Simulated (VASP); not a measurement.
# NdTe (P-6m2) in VASP: notebook

NdTe is run at these levels: PBE+U; tasks: single point.

Everything below comes from runs of VASP 6.6.1. Logs are shortened: lines on timing, memory, paths and dates and some standing lists are left out, and cuts for length are marked.

### 1 The cell of the first run

The structure is hexagonal, space group P-6m2 (No. 187). Conventional cell: a = 4.199 Å, b = 4.199 Å, c = 4.098 Å, α = 90.00°, β = 90.00°, γ = 120.00°. Nd (site symmetry -6m2) has 6 Te at 3.17 Å and 8 Nd at 4.10 to 4.20 Å within 4.2 Å. Within 4.2 Å of Te (site symmetry -6m2) lie 6 Nd at 3.17 Å and 8 Te at 4.10 to 4.20 Å.

### 2 Single point, PBE+U, collinear spin

The input, INCAR:

```
ALGO     = Normal         # electronic algorithm
EDIFF    = 1E-6           # SCF threshold, eV
ENCUT    = 600            # plane-wave cutoff, eV
GGA      = PE             # functional
GGA_COMPAT= F            
ISIF     = 2              # what is computed and relaxed
ISMEAR   = 0              # smearing method
ISPIN    = 2              # spin polarisation
LASPH    = T              # aspherical terms in the spheres
LCHARG   = F              # write CHGCAR
LDAU     = T              # DFT+U
LDAUJ    = 0.9 0        
LDAUL    = 3 -1           # shell
LDAUPRINT= 1            
LDAUTYPE = 1            
LDAUU    = 3 0            # U, eV
LMAXMIX  = 6              # l up to which the mixer works
LORBIT   = 11             # projections on sites
LREAL    = F              # projectors in reciprocal space
LWAVE    = F              # write WAVECAR
MAGMOM   = 3.83 -0.05     # initial moments
NBANDS   = 21             # bands
NELM     = 200            # most SCF steps
PREC     = Accurate       # precision mode
SIGMA    = 0.05           # smearing width, eV
```

The input, KPOINTS:

```
k-points
0
Gamma
  5 5 5
```

The input, POSCAR:

```
NdTe
1.0
    4.1985601200      0.0000000000      0.0000000000
   -2.0992800600      3.6360597300      0.0000000000
    0.0000000000      0.0000000000      4.0975866700
Nd Te
1 1
Direct
    0.0000000000      0.0000000000      0.0000000000
    0.6666666667      0.3333333333      0.5000000000
```

Potentials or basis: VASP PAW PBE potentials, release 64 (Nd, Te).

Command:

```console
> cat potpaw_PBE.64/Nd/POTCAR potpaw_PBE.64/Te/POTCAR > POTCAR
> mpirun -np 1 vasp_std > vasp.out
```

OUTCAR:

```text
EDIFF = 1E-6
   ENCUT = 600
   GGA = PE
   ISIF = 2
   ISMEAR = 0
   ISPIN = 2
   LASPH = T
   LORBIT = 11
   LREAL = F
   NELM = 200
   PREC = Accurate

 ion  position               nearest neighbor table
   1  0.000  0.000  0.000-   2 3.17   2 3.17   2 3.17   2 3.17   2 3.17   2 3.17
   2  0.667  0.333  0.500-   1 3.17   1 3.17   1 3.17   1 3.17   1 3.17   1 3.17

  LATTYP: Found a hexagonal cell.
 ALAT       =     4.1985601200
 C/A-ratio  =     0.9759504575

  Lattice vectors:

 A1 = (   4.1985601200,   0.0000000000,   0.0000000000)
 A2 = (  -2.0992800600,   3.6360597300,   0.0000000000)
 A3 = (   0.0000000000,   0.0000000000,   4.0975866700)

Analysis of symmetry for initial positions (statically):
=====================================================================
 Subroutine PRICEL returns:
 Original cell was already a primitive cell.

 Routine SETGRP: Setting up the symmetry group for a
 hexagonal supercell.

 Subroutine GETGRP returns: Found 12 space group operations
 (whereof 12 operations were pure point group operations)
 out of a pool of 24 trial point group operations.

The static configuration has the point symmetry D_3h.

Analysis of symmetry for dynamics (positions and initial velocities):
=====================================================================
 Subroutine PRICEL returns:
 Original cell was already a primitive cell.

 Routine SETGRP: Setting up the symmetry group for a
 hexagonal supercell.

 Subroutine GETGRP returns: Found 12 space group operations
 (whereof 12 operations were pure point group operations)
 out of a pool of 24 trial point group operations.

The dynamic configuration has the point symmetry D_3h.

Analysis of structural, dynamic, and magnetic symmetry:
=====================================================================
 Subroutine PRICEL returns:
 Original cell was already a primitive cell.

 Routine SETGRP: Setting up the symmetry group for a
 hexagonal supercell.

 Subroutine GETGRP returns: Found 12 space group operations
 (whereof 12 operations were pure point group operations)
 out of a pool of 24 trial point group operations.
[... 170 lines left out ...]
  o =  0.1052  v = -0.0000  0.9589 -0.0000  0.0000  0.0000  0.2837 -0.0000  0.0000  0.0000  0.0000  0.0000  0.0000  0.0000  0.0000      0.0000  0.0000  0.0000  0.0000  0.0000  0.0000  0.0000  0.0000  0.0000  0.0000  0.0000  0.0000  0.0000  0.0000
  o =  0.9709  v =  0.0000  0.0000  0.0000  0.0000 -1.0000  0.0000  0.0000  0.0000  0.0000  0.0000  0.0000  0.0000  0.0000  0.0000      0.0000  0.0000  0.0000  0.0000  0.0000  0.0000  0.0000  0.0000  0.0000  0.0000  0.0000  0.0000  0.0000  0.0000
  o =  0.9709  v =  0.0000  0.0000  1.0000  0.0000  0.0000 -0.0000 -0.0000  0.0000  0.0000  0.0000  0.0000  0.0000  0.0000  0.0000      0.0000  0.0000  0.0000  0.0000  0.0000  0.0000  0.0000  0.0000  0.0000  0.0000  0.0000  0.0000  0.0000  0.0000
  o =  0.9729  v =  0.0000 -0.0000 -0.0000  0.0000 -0.0000 -0.0000 -1.0000  0.0000  0.0000  0.0000  0.0000  0.0000  0.0000  0.0000      0.0000  0.0000  0.0000  0.0000  0.0000  0.0000  0.0000  0.0000  0.0000  0.0000  0.0000  0.0000  0.0000  0.0000

 number of electron      20.0000000 magnetization       3.7940502

 Free energy of the ion-electron system (eV)
  ---------------------------------------------------
  ext. energy  EPLUGINS =         0.00000000
  ---------------------------------------------------
  free energy    TOTEN  =       -12.97012970 eV

  energy without entropy =      -12.96264016  energy(sigma->0) =      -12.96638493

 E-fermi :   6.5099     XC(G=0):  -9.8065

 val. band max:        6.4209219783   @ k =   0.2000  -0.0000   0.0000
 cond. band min:       6.5133524836   @ k =   0.4000   0.2000   0.2000
 fundamental gap:      0.0924305053
 Fermi energy:         6.5098918255

 spin component 1

 k-point     1 :       0.0000    0.0000    0.0000
  band No.  band energies     occupation
      1     -31.6173      1.00000
      2     -12.7466      1.00000
      3     -12.7466      1.00000
      4     -12.6358      1.00000
      5      -5.6579      1.00000
      6       2.9991      1.00000
[... 349 lines left out ...]
     20      10.9571      0.00000
     21      11.7697      0.00000
 Fermi energy:         6.5098918255

 spin component 2

 k-point     1 :       0.0000    0.0000    0.0000
  band No.  band energies     occupation
      1     -30.0697      1.00000
      2     -11.5625      1.00000
      3     -11.5625      1.00000
      4     -11.4135      1.00000
      5      -5.6229      1.00000
      6       4.3620      1.00000
[... 349 lines left out ...]
     20      11.5483      0.00000
     21      12.4764      0.00000

------------------------ aborting loop because EDIFF is reached ----------------------------------------

  FORCE on cell =-STRESS in cart. coord.  units (eV):
  Direction    XX          YY          ZZ          XY          YZ          ZX
  --------------------------------------------------------------------------------------
  -------------------------------------------------------------------------------------
  Total        1.1834344      1.1834344      1.5217088     -0.0000000     -0.0000000      0.0000000
  in kB       30.3106480     30.3106481     38.9746844     -0.0000000     -0.0000000      0.0000000
  external PRESSURE =      33.1986601 kB  Pullay stress =       0.0000000 kB

 VOLUME and BASIS-vectors are now :
 -----------------------------------------------------------------------------
  energy-cutoff  :      600.00
  volume of cell :       62.55
      direct lattice vectors                 reciprocal lattice vectors
     4.198560120  0.000000000  0.000000000     0.238176892  0.137511492  0.000000000
    -2.099280060  3.636059730  0.000000000     0.000000000  0.275022985  0.000000000
     0.000000000  0.000000000  4.097586670     0.000000000  0.000000000  0.244046089

 POSITION                                       TOTAL-FORCE (eV/Angst)
 -----------------------------------------------------------------------------------
      0.00000      0.00000      0.00000         0.000000      0.000000      0.000000
      2.09928      1.21202      2.04879        -0.000000     -0.000000      0.000000
 -----------------------------------------------------------------------------------
    total drift:                               -0.000000     -0.000000     -0.000000

  FREE ENERGIE OF THE ION-ELECTRON SYSTEM (eV)
  ---------------------------------------------------
  free  energy   TOTEN  =       -12.9701296980 eV

  energy  without entropy=      -12.9626401609  energy(sigma->0) =      -12.96638493

 total charge

# of ion       s       p       d       f       tot
--------------------------------------------------
    1        1.979   5.399   0.552   3.173  11.103
    2        1.341   2.137   0.029   0.000   3.507
--------------------------------------------------
tot          3.320   7.536   0.581   3.173  14.610

 magnetization (x)

# of ion       s       p       d       f       tot
--------------------------------------------------
    1       -0.009  -0.106   0.182   3.117   3.184
    2       -0.005  -0.053   0.012   0.000  -0.046
--------------------------------------------------
tot         -0.014  -0.159   0.194   3.117   3.138
```

Run time: 3.1 min. Hardware: 1 thread of Intel Xeon 8481C, shared host; peak memory 0.27 GiB.

What came out:

- Free energy: -12.9701 eV
- Pressure: 3.3 GPa
- Net moment: 3.79 μB per cell
- Site moments: Nd +3.18; Te -0.05 μB
- Valence electrons inside the program's atomic spheres: Nd 11.10; Te 3.51

Eigenvalues of the final occupation matrices:
| site | spin | trace | eigenvalues |
| --- | --- | --- | --- |
| site 1 f | 1 | 3.15 | 0.01 0.02 0.11 0.11 0.97 0.97 0.97 |
| site 1 f | 2 | 0.03 | 0.00 0.00 0.00 0.00 0.00 0.01 0.01 |

Caveat: the magnetic or orbital state may not be the lowest; the cell stands under pressure; spin-orbit coupling is left out, which moves the levels of the heavy elements.

### 3 Single point, PBE+U, collinear spin, ferromagnetic start

The input, INCAR:

```
SYSTEM = NdTe
PREC = Accurate
ENCUT = 600
EDIFF = 1E-6
ISMEAR = 0
SIGMA = 0.05
LREAL = .FALSE.
LASPH = .TRUE.
NELM = 200
ALGO = Normal
ISIF = 2
LWAVE = .FALSE.
LCHARG = .TRUE.
ISPIN = 2
MAGMOM = 3 0
LORBIT = 11
LMAXMIX = 6
LDAU = .TRUE.
LDAUTYPE = 1
LDAUL = 3 -1
LDAUU = 3 0
LDAUJ = 0.9 0
LDAUPRINT = 1
GGA = PE
LELF = .TRUE.
LVHAR = .TRUE.
NBANDS = 21
GGA_COMPAT = .FALSE.
```

The input, KPOINTS:

```
regular mesh
0
G
  5 5 5
  0 0 0
```

POSCAR is that of step 2.

Potentials or basis: VASP PAW PBE potentials, release 64 (Nd, Te).

Command:

```console
> cat potpaw_PBE.64/Nd/POTCAR potpaw_PBE.64/Te/POTCAR > POTCAR
> mpirun -np 1 vasp_std > vasp.out
```

Wall time 1.9 min (1 thread of Intel Xeon (Emerald Rapids), shared host); peak memory 0.27 GiB.

The run converged. Its results:

| Quantity | Value |
| --- | --- |
| Free energy | -12.9701 eV |
| Pressure | 3.1 GPa |
| Net moment | 3.79 μB per cell |
| Site moments | Nd +3.18; Te -0.05 μB |
| Valence electrons inside the program's atomic spheres | Nd 11.10; Te 3.51 |

Stress tensor (GPa, compression positive):
```
2.86 0.00 0.00
0.00 2.86 0.00
0.00 0.00 3.72
```

Levels at points of the mesh, in eV from the Fermi level:
Spin up:
| k point | band 8 | band 9 | band 10 | band 11 | band 12 | band 13 | band 14 | band 15 | band 16 | band 17 |
| --- | --- | --- | --- | --- | --- | --- | --- | --- | --- | --- |
| (0.00, 0.00, 0.00) | -3.21 | -2.23 | -2.23 | -1.75 | -1.34 | 0.01 | 0.01 | 0.32 | 1.97 | 2.09 |
Spin down:
```
           k point  band 6  band 7  band 8  band 9  band 10  band 11
(0.00, 0.00, 0.00)   -2.15   -2.15   -1.66   -0.53     0.90     1.45
```

Eigenvalues of the final occupation matrices:
```csv
site,spin,trace,eigenvalues
site 1 f,1,3.15,0.01 0.02 0.11 0.11 0.97 0.97 0.97
site 1 f,2,0.03,0.00 0.00 0.00 0.00 0.00 0.01 0.01
```

Caveat: the magnetic or orbital state may not be the lowest; the cell stands under pressure; spin-orbit coupling is left out, which moves the levels of the heavy elements. The state reached can hang on the start; a lower one may exist.
